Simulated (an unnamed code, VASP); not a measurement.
**Te2Pd in two plane-wave programs**

Aim: how closely do two programs agree when they are given the same cell, functional and k mesh? The cell is taken from a series of runs on this material, whose earlier steps may have relaxed, scaled, displaced or heated it; both programs get it as it stands.

Method: plane waves, with VASP 6.6.1 beside it; LDA, in the unnamed code.

## Step 1: The starting structure

The cell holds 3 atoms: 1 Pd and 2 Te. Its edges and angles: a = 3.750 Å, b = 3.835 Å, c = 31.000 Å, α = 90.0°, β = 90.0°, γ = 119.3°. Vacuum lies along c.

Structure file:

```xyz
3
Lattice="3.7504 0.0000 0.0000 -1.8752 3.3454 0.0000 0.0000 0.0000 31.0000" Properties=species:S:1:pos:R:3
Pd    0.0000    2.2554   10.0000
Te    1.8752    1.1026   11.5127
Te    1.8752    1.1026    8.4873
```

## Step 2: VASP: zone-centre phonons, LDA

Second derivatives magnify differences that forces hide, and they need a tight electronic threshold.

Lines of VASP's logs that name or quote its potential files are left out.

Input file INCAR:

```
SYSTEM = Te2Pd
PREC = Accurate
ENCUT = 500
EDIFF = 1E-08
NELM = 120
ISMEAR = 1
SIGMA = 0.2
LREAL = .FALSE.
ALGO = Normal
GGA = PW92
NBANDS = 17
LASPH = .TRUE.
LORBIT = 11
LWAVE = .FALSE.
LCHARG = .FALSE.
ISIF = 2
IBRION = 8
GGA_COMPAT = .FALSE.
NELMDL = -8
KPAR = 2
```

Input file POSCAR:

```
Te2Pd
1.0
    3.7503792358      0.0000000000      0.0000000000
   -1.8751896179      3.3453614028      0.0000000000
    0.0000000000      0.0000000000     31.0000000000
Pd Te
1 2
Direct
    0.3370885731      0.6741771461      0.3225806452
    0.6647890468      0.3295780936      0.3713782073
    0.6647890468      0.3295780936      0.2737830831
```

Input file KPOINTS:

```
Automatic mesh
0
Gamma
15 15 1
0 0 0
```

PAW data sets: Pd and Te (LDA family, release 64).

The run is started by

```console
mpirun -np 2 vasp_std
```

Numbers of over 12 decimals in the logs are rounded to 6 here.

The log of the run:

```text
[banner, memory and clock lines left out]
running    2 mpi-ranks, on    1 nodes
 distrk:  each k-point on    1 cores,    2 groups
 distr:  one band on    1 cores,    1 groups

 POSCAR found type information on POSCAR PdTe
 POSCAR found :  2 types and       3 ions
|                                                                             |
|               ----> ADVICE to this user running VASP <----                  |
|                                                                             |
|     You enforced a specific xc type in the INCAR file but a different       |
|     [... a line on the potential file left out ...]
|     I HOPE YOU KNOW WHAT YOU ARE DOING!                                     |
|                                                                             |

 LDA part: xc-table for (Slater(with rela. corr.)+PW92), standard interpolation
 POSCAR, INCAR and KPOINTS ok, starting setup
 FFT: planning ... GRIDC
 FFT: planning ... GRID_SOFT
 FFT: planning ... GRID
 WAVECAR not read
 entering main loop
       N       E                     dE             d eps       ncg     rms          rms(c)
DAV:   1     0.157838442253E+03    0.15784E+03   -0.64356E+03  2176   0.862E+02
DAV:   2     0.277185708492E+00   -0.15756E+03   -0.14859E+03  3348   0.157E+02
DAV:   3    -0.141693970095E+02   -0.14447E+02   -0.14325E+02  2676   0.584E+01
DAV:   4    -0.144977227218E+02   -0.32833E+00   -0.32615E+00  3392   0.987E+00
DAV:   5    -0.145016951538E+02   -0.39724E-02   -0.39723E-02  3450   0.106E+00
DAV:   6    -0.145017742728E+02   -0.79119E-04   -0.79119E-04  3517   0.101E-01
DAV:   7    -0.145017767791E+02   -0.25063E-05   -0.25062E-05  3498   0.166E-02
DAV:   8    -0.145017768617E+02   -0.82563E-07   -0.82164E-07  3559   0.219E-03    0.126E+01
DAV:   9    -0.142874341186E+02    0.21434E+00   -0.59945E-01  2606   0.731E+00    0.713E+00
DAV:  10    -0.143134010175E+02   -0.25967E-01   -0.91640E-01  2643   0.937E+00    0.247E+00
DAV:  11    -0.141945979036E+02    0.11880E+00   -0.49958E-01  2468   0.726E+00    0.500E-01
DAV:  12    -0.141962669654E+02   -0.16691E-02   -0.29492E-02  2813   0.100E+00    0.449E-01
DAV:  13    -0.141953311937E+02    0.93577E-03   -0.32226E-03  2775   0.562E-01    0.129E-01
DAV:  14    -0.141954928768E+02   -0.16168E-03   -0.33161E-04  2585   0.115E-01    0.887E-02
[...]
DAV:  25    -0.141962275603E+02   -0.29464E-06   -0.50368E-09  2335   0.333E-04    0.447E-04
DAV:  26    -0.141962283485E+02   -0.78823E-06   -0.29562E-08  2178   0.140E-03    0.687E-04
DAV:  27    -0.141962284841E+02   -0.13556E-06   -0.36480E-09  2322   0.682E-04    0.402E-04
DAV:  28    -0.141962287361E+02   -0.25200E-06   -0.44949E-09  2190   0.384E-04    0.106E-04
DAV:  29    -0.141962288174E+02   -0.81351E-07   -0.50216E-10  2281   0.203E-04    0.213E-04
DAV:  30    -0.141962288839E+02   -0.66486E-07    0.20818E-10  2068   0.886E-05    0.125E-04
DAV:  31    -0.141962289024E+02   -0.18526E-07    0.39275E-10  2133   0.930E-05    0.288E-05
DAV:  32    -0.141962289119E+02   -0.94799E-08    0.46460E-10  1769   0.567E-05
   1 F= -.14196229E+02 E0= -.14192696E+02  d E =-.105990E-01
 Linear response reoptimize wavefunctions to high precision
DAV:   1    -0.141962289153E+02   -0.34347E-08    0.54466E-10  2107   0.272E-05
DAV:   2    -0.141962289153E+02    0.23647E-10    0.55310E-10  2143   0.574E-06
 Linear response DOF=           6
 Linear response progress:
  Degree of freedom:   1/  6
       N       E                     dE             d eps       ncg     rms          rms(c)
RMM:   1    -0.261121276839E+00   -0.26112E+00   -0.28080E-01  6845   0.340E+00
RMM:   2    -0.257119834434E+00    0.40014E-02   -0.64541E-03  5855   0.495E-01    0.152E-01
RMM:   3    -0.257334711628E+00   -0.21488E-03   -0.18088E-04  5855   0.944E-02    0.911E-02
RMM:   4    -0.257896476766E+00   -0.56177E-03   -0.30348E-04  6120   0.101E-01    0.168E-02
RMM:   5    -0.257833193951E+00    0.63283E-04   -0.79951E-06  6135   0.200E-02    0.100E-02
RMM:   6    -0.257779538630E+00    0.53655E-04   -0.56749E-06  6345   0.134E-02    0.169E-03
RMM:   7    -0.257784175297E+00   -0.46367E-05   -0.51457E-07  6541   0.468E-03    0.119E-03
RMM:   8    -0.257780458314E+00    0.37170E-05   -0.49514E-08  6637   0.140E-03    0.759E-04
RMM:   9    -0.257774218559E+00    0.62398E-05    0.21413E-07  6616   0.805E-04    0.903E-05
RMM:  10    -0.257774480174E+00   -0.26162E-06    0.35416E-07  6899   0.240E-04    0.623E-05
RMM:  11    -0.257774519000E+00   -0.38826E-07    0.46228E-08  6736   0.661E-05    0.201E-05
RMM:  12    -0.257774658024E+00   -0.13902E-06    0.67049E-09  6936   0.241E-05    0.768E-06
RMM:  13    -0.257774731452E+00   -0.73428E-07   -0.72903E-09  6843   0.138E-05    0.205E-06
RMM:  14    -0.257774726305E+00    0.51470E-08   -0.15453E-08  6575   0.646E-06    0.141E-06
 first order change of Fermi-energy  -0.34668E-03
 force on displaced ion       1 direction 1 :  -6.515  -0.008   0.000
 Linear response progress:
  Degree of freedom:   2/  6
       N       E                     dE             d eps       ncg     rms          rms(c)
RMM:   1    -0.261289546119E+00   -0.26129E+00   -0.28081E-01  3888   0.340E+00
RMM:   2    -0.257195952383E+00    0.40936E-02   -0.65362E-03  3321   0.495E-01    0.153E-01
RMM:   3    -0.257434849979E+00   -0.23890E-03   -0.18003E-04  3345   0.938E-02    0.934E-02
[...]
RMM:  11    -0.257895865887E+00   -0.20644E-06   -0.11140E-08  3844   0.112E-04    0.297E-05
RMM:  12    -0.257895840019E+00    0.25868E-07   -0.11969E-08  3933   0.516E-05    0.224E-05
RMM:  13    -0.257895960513E+00   -0.12049E-06   -0.75118E-09  3903   0.799E-05    0.107E-05
RMM:  14    -0.257895934470E+00    0.26043E-07   -0.71396E-09  4030   0.287E-05    0.732E-06
RMM:  15    -0.257895883300E+00    0.51170E-07    0.32271E-09  4028   0.174E-05    0.355E-06
RMM:  16    -0.257895891286E+00   -0.79856E-08   -0.31014E-10  3763   0.106E-05    0.258E-06
 first order change of Fermi-energy  -0.45878E-01
 force on displaced ion       1 direction 2 :   0.000  -6.932   0.000
 Linear response progress:
  Degree of freedom:   3/  6
       N       E                     dE             d eps       ncg     rms          rms(c)
RMM:   1    -0.281872318089E+00   -0.28187E+00   -0.27044E-01  4028   0.335E+00
RMM:   2    -0.277053269957E+00    0.48190E-02   -0.65478E-03  3318   0.524E-01    0.170E-01
RMM:   3    -0.277243169078E+00   -0.18990E-03   -0.18079E-04  3366   0.982E-02    0.980E-02
RMM:   4    -0.277668477172E+00   -0.42531E-03   -0.10973E-04  3609   0.594E-02    0.199E-02
RMM:   5    -0.277710164125E+00   -0.41687E-04   -0.19728E-05  3829   0.193E-02    0.719E-03
RMM:   6    -0.277697627602E+00    0.12537E-04   -0.24900E-06  3754   0.736E-03    0.442E-03
RMM:   7    -0.277672299279E+00    0.25328E-04   -0.17494E-06  3813   0.694E-03    0.147E-03
RMM:   8    -0.277679956007E+00   -0.76567E-05   -0.26011E-07  3764   0.313E-03    0.729E-04
RMM:   9    -0.277678030447E+00    0.19256E-05   -0.19455E-08  3866   0.882E-04    0.362E-04
RMM:  10    -0.277676116173E+00    0.19143E-05   -0.19678E-08  3850   0.488E-04    0.995E-05
RMM:  11    -0.277676534465E+00   -0.41829E-06   -0.10929E-08  3793   0.165E-04    0.345E-05
RMM:  12    -0.277676629586E+00   -0.95121E-07   -0.29076E-08  3978   0.531E-05    0.163E-05
RMM:  13    -0.277676632692E+00   -0.31067E-08   -0.42802E-08  3987   0.379E-05    0.868E-06
 first order change of Fermi-energy   0.17468E-03
 force on displaced ion       1 direction 3 :  -0.000  -0.003  -6.472
 Linear response progress:
  Degree of freedom:   4/  6
       N       E                     dE             d eps       ncg     rms          rms(c)
RMM:   1    -0.413933835412E-01   -0.41393E-01    0.23530E-02  9448   0.105E+00
RMM:   2    -0.406096200500E-01    0.78376E-03   -0.16899E-03  6170   0.230E-01    0.684E-02
RMM:   3    -0.405270852069E-01    0.82535E-04   -0.91796E-05  6160   0.567E-02    0.405E-02
RMM:   4    -0.404506038495E-01    0.76481E-04   -0.13161E-05  6607   0.203E-02    0.162E-02
RMM:   5    -0.404167471918E-01    0.33857E-04   -0.15084E-06  6750   0.723E-03    0.344E-03
RMM:   6    -0.404155236277E-01    0.12236E-05   -0.35040E-07  6892   0.295E-03    0.158E-03
RMM:   7    -0.404149993441E-01    0.52428E-06   -0.26620E-08  6925   0.838E-04    0.934E-04
RMM:   8    -0.404147395499E-01    0.25979E-06   -0.14482E-07  6945   0.272E-04    0.600E-04
RMM:   9    -0.404143759503E-01    0.36360E-06    0.94923E-09  6846   0.283E-04    0.739E-05
RMM:  10    -0.404143166862E-01    0.59264E-07   -0.47926E-08  6997   0.928E-05    0.304E-05
RMM:  11    -0.404142965105E-01    0.20176E-07   -0.33669E-09  6972   0.295E-05    0.173E-05
RMM:  12    -0.404142906304E-01    0.58801E-08   -0.51282E-09  6819   0.299E-05    0.655E-06
 first order change of Fermi-energy  -0.86313E-04
 force on displaced ion       2 direction 1 :  -3.824   0.001   0.001
 Linear response progress:
  Degree of freedom:   5/  6
       N       E                     dE             d eps       ncg     rms          rms(c)
RMM:   1    -0.421432870177E-01   -0.42143E-01    0.25650E-02  5338   0.106E+00
RMM:   2    -0.413324388799E-01    0.81085E-03   -0.17605E-03  3522   0.235E-01    0.725E-02
RMM:   3    -0.412510733611E-01    0.81366E-04   -0.97646E-05  3506   0.599E-02    0.435E-02
RMM:   4    -0.411775058524E-01    0.73568E-04   -0.15368E-05  3769   0.232E-02    0.176E-02
RMM:   5    -0.411493302946E-01    0.28176E-04   -0.60695E-06  3841   0.142E-02    0.702E-03
RMM:   6    -0.411451920306E-01    0.41383E-05   -0.24013E-06  3851   0.857E-03    0.294E-03
RMM:   7    -0.411442251113E-01    0.96692E-06   -0.10232E-07  3897   0.218E-03    0.925E-04
RMM:   8    -0.411439108728E-01    0.31424E-06   -0.16494E-08  3936   0.544E-04    0.469E-04
RMM:   9    -0.411436559702E-01    0.25490E-06    0.51135E-08  3896   0.325E-04    0.199E-04
RMM:  10    -0.411435330306E-01    0.12294E-06   -0.29812E-08  3899   0.207E-04    0.458E-05
RMM:  11    -0.411434961813E-01    0.36849E-07   -0.50529E-09  3946   0.461E-05    0.233E-05
RMM:  12    -0.411434939214E-01    0.22599E-08    0.12624E-08  3896   0.524E-05    0.170E-05
 first order change of Fermi-energy   0.25125E-01
 force on displaced ion       2 direction 2 :  -0.000  -4.028   0.061
 Linear response progress:
  Degree of freedom:   6/  6
       N       E                     dE             d eps       ncg     rms          rms(c)
RMM:   1    -0.790336233446E-01   -0.79034E-01    0.35217E-02  5046   0.104E+00
RMM:   2    -0.784872338511E-01    0.54639E-03   -0.17097E-03  3617   0.238E-01    0.182E-01
RMM:   3    -0.783980964682E-01    0.89137E-04   -0.22292E-04  3792   0.888E-02    0.111E-01
RMM:   4    -0.784029213063E-01   -0.48248E-05   -0.27968E-04  3913   0.895E-02    0.663E-02
RMM:   5    -0.783225291272E-01    0.80392E-04   -0.10803E-04  3805   0.582E-02    0.139E-02
RMM:   6    -0.783169628910E-01    0.55662E-05   -0.33979E-06  3851   0.117E-02    0.894E-03
RMM:   7    -0.783071218442E-01    0.98410E-05   -0.10148E-06  3828   0.510E-03    0.152E-03
RMM:   8    -0.783084371236E-01   -0.13153E-05   -0.85676E-08  3902   0.170E-03    0.769E-04
RMM:   9    -0.783081100259E-01    0.32710E-06   -0.24100E-09  3869   0.654E-04    0.360E-04
RMM:  10    -0.783080028842E-01    0.10714E-06   -0.17601E-08  3898   0.283E-04    0.221E-04
RMM:  11    -0.783079391252E-01    0.63759E-07   -0.43388E-09  3921   0.140E-04    0.141E-04
RMM:  12    -0.783078124014E-01    0.12672E-06   -0.14767E-08  3951   0.145E-04    0.682E-05
RMM:  13    -0.783077331373E-01    0.79264E-07   -0.39045E-08  4069   0.103E-04    0.427E-05
RMM:  14    -0.783076833100E-01    0.49827E-07    0.15303E-08  4090   0.125E-04    0.402E-05
RMM:  15    -0.783076845150E-01   -0.12051E-08   -0.79526E-08  4141   0.535E-05    0.167E-05
 first order change of Fermi-energy  -0.13224E+01
 force on displaced ion       2 direction 3 :   0.000   0.044  -6.478
 Linear response finished
```

From OUTCAR (step 2):

```text
ion  position               nearest neighbor table
   1  0.337  0.674  0.323-   2 2.66   3 2.66   2 2.67   3 2.67   2 2.67   3 2.67
   2  0.665  0.330  0.371-   1 2.66   1 2.67   1 2.67   3 3.03
   3  0.665  0.330  0.274-   1 2.66   1 2.67   1 2.67   2 3.03

  LATTYP: Found a base centered orthorhombic cell.
 ALAT       =     3.7503792358
 B/A-ratio  =     1.7840123318
 C/A-ratio  =     8.2658307470

 Subroutine GETGRP returns: Found  4 space group operations
 (whereof  2 operations were pure point group operations)

The static configuration has the point symmetry C_1h.
 The point group associated with its full space group is C_2v.

 Found     64 irreducible k-points:

   k-points           NKPTS =     64   k-points in BZ     NKDIM =     64   number of bands    NBANDS=     17

   dimension x,y,z NGX =    28 NGY =   28 NGZ =  240
   dimension x,y,z NGXF=    56 NGYF=   56 NGZF=  480

   ENCUT  =  500.0 eV  36.75 Ry    6.06 a.u.   6.84  6.99 56.52*2*pi/ulx,y,z

   NELECT =      22.0000    total number of electrons

 k-points in reciprocal lattice and weights: Automatic mesh
   0.00000000  0.00000000  0.00000000       0.004
   0.06666667  0.00000000  0.00000000       0.018
   0.13333333  0.00000000  0.00000000       0.018
   0.20000000 -0.00000000  0.00000000       0.018
   0.26666667  0.00000000  0.00000000       0.018
   0.33333333  0.00000000  0.00000000       0.018
   0.40000000  0.00000000  0.00000000       0.018
   0.46666667  0.00000000  0.00000000       0.018
   0.00000000  0.06666667  0.00000000       0.009
[...]
0.00000000  0.46666667  0.00000000       0.009
   0.06666667  0.46666667  0.00000000       0.009

 average (electrostatic) potential at core
       1 -83.5746       2 -97.9422       3 -97.9422

  Total        0.0108645     -0.3690549      0.0796705      0.0000000      0.0000000      0.0000000
  in kB        0.0447547     -1.5202733      0.3281920      0.0000000      0.0000000      0.0000000
  external PRESSURE =      -0.3824422 kB  Pullay stress =       0.0000000 kB

  energy-cutoff  :      500.00
  volume of cell :      388.94
      direct lattice vectors                 reciprocal lattice vectors
     3.750379236  0.000000000  0.000000000     0.266639702  0.149460683  0.000000000
    -1.875189618  3.345361403  0.000000000     0.000000000  0.298921366  0.000000000
     0.000000000  0.000000000 31.000000000     0.000000000  0.000000000  0.032258065

 POSITION                                       TOTAL-FORCE (eV/Angst)
 -----------------------------------------------------------------------------------
      0.00000      2.25537     10.00000         0.000000      0.000602      0.000000
      1.87519      1.10256     11.51272        -0.000000     -0.000301      0.028750
      1.87519      1.10256      8.48728        -0.000000     -0.000301     -0.028750
 -----------------------------------------------------------------------------------
    total drift:                               -0.000000     -0.000401      0.000028

 Eigenvectors and eigenvalues of the dynamical matrix
 ----------------------------------------------------

   1 f  =    4.766880 THz    29.951189 2PiTHz  159.005996 cm-1    19.714222 meV
             X         Y         Z           dx          dy          dz
      0.000000  2.255366 10.000000    -0.000000    0.823276    0.000000
      1.875190  1.102558 11.512724     0.000000   -0.375788    0.141037
      1.875190  1.102558  8.487276     0.000000   -0.375788   -0.141037

   2 f  =    4.602763 THz    28.920013 2PiTHz  153.531649 cm-1    19.035490 meV
             X         Y         Z           dx          dy          dz
      0.000000  2.255366 10.000000     0.840383    0.000000    0.000000
      1.875190  1.102558 11.512724    -0.383247   -0.000000   -0.000000
      1.875190  1.102558  8.487276    -0.383247    0.000000   -0.000000

   3 f  =    4.591014 THz    28.846192 2PiTHz  153.139746 cm-1    18.986900 meV
             X         Y         Z           dx          dy          dz
      0.000000  2.255366 10.000000     0.000000    0.000000   -0.839521
      1.875190  1.102558 11.512724    -0.000000    0.027095    0.383233
      1.875190  1.102558  8.487276    -0.000000   -0.027095    0.383233

   4 f  =    4.295292 THz    26.988114 2PiTHz  143.275512 cm-1    17.763892 meV
             X         Y         Z           dx          dy          dz
      0.000000  2.255366 10.000000     0.000000   -0.167712    0.000000
      1.875190  1.102558 11.512724    -0.000000    0.076340    0.692899
      1.875190  1.102558  8.487276     0.000000    0.076340   -0.692899

   5 f  =    2.962993 THz    18.617032 2PiTHz   98.834795 cm-1    12.253947 meV
             X         Y         Z           dx          dy          dz
      0.000000  2.255366 10.000000     0.000000   -0.000000   -0.032180
      1.875190  1.102558 11.512724    -0.000000   -0.706587    0.014710
      1.875190  1.102558  8.487276     0.000000    0.706587    0.014710

   6 f  =    2.902585 THz    18.237479 2PiTHz   96.819811 cm-1    12.004121 meV
             X         Y         Z           dx          dy          dz
      0.000000  2.255366 10.000000    -0.000000   -0.000000   -0.000000
      1.875190  1.102558 11.512724     0.707107   -0.000000    0.000000
      1.875190  1.102558  8.487276    -0.707107    0.000000   -0.000000

   7 f/i=    0.000604 THz     0.003794 2PiTHz    0.020140 cm-1     0.002497 meV
             X         Y         Z           dx          dy          dz
      0.000000  2.255366 10.000000     0.000000    0.000000    0.542373
      1.875190  1.102558 11.512724     0.000000    0.000017    0.594067
      1.875190  1.102558  8.487276     0.000000   -0.000017    0.594067

   8 f/i=    0.001455 THz     0.009145 2PiTHz    0.048547 cm-1     0.006019 meV
             X         Y         Z           dx          dy          dz
      0.000000  2.255366 10.000000     0.000000   -0.542300    0.000000
      1.875190  1.102558 11.512724     0.000000   -0.594101   -0.000175
      1.875190  1.102558  8.487276     0.000000   -0.594101    0.000175

   9 f/i=    0.002678 THz     0.016825 2PiTHz    0.089320 cm-1     0.011074 meV
             X         Y         Z           dx          dy          dz
      0.000000  2.255366 10.000000     0.541993    0.000000   -0.000000
      1.875190  1.102558 11.512724     0.594240    0.000000   -0.000000
      1.875190  1.102558  8.487276     0.594240    0.000000   -0.000000

 ELASTIC MODULI CONTR FROM IONIC RELAXATION (kBar)
 Direction    XX          YY          ZZ          XY          YZ          ZX
 --------------------------------------------------------------------------------
 XX        -161.9340   -105.0412   -151.3524      0.0000      0.0000      0.0000
 YY        -105.0412   -223.1062   -177.5461      0.0000     -0.0000      0.0000
 ZZ        -151.3524   -177.5461   -182.1116      0.0000     -0.0000      0.0000
 XY           0.0000      0.0000      0.0000    -45.0957      0.0000     -0.0000
 YZ           0.0000     -0.0000     -0.0000      0.0000    -86.1160      0.0000
 ZX           0.0000      0.0000      0.0000     -0.0000      0.0000    -70.2060
 --------------------------------------------------------------------------------
```

(Continued in part 2 of 2.)

[Lines on the potential files, build, host, timing and source positions are cut from VASP's logs without a mark.]

[Logs are printed without paths, hosts, clocks, repeated set-up lines and the standing remarks that a program may print on its own settings, such as how far it seeks lower states.]

[Hosts, paths, dates, database ids (printed as entryN), source tags and the programs' standing remarks are cut or masked in the printed files.]

[VASP runs that did not converge can be left out without a line of their own.]
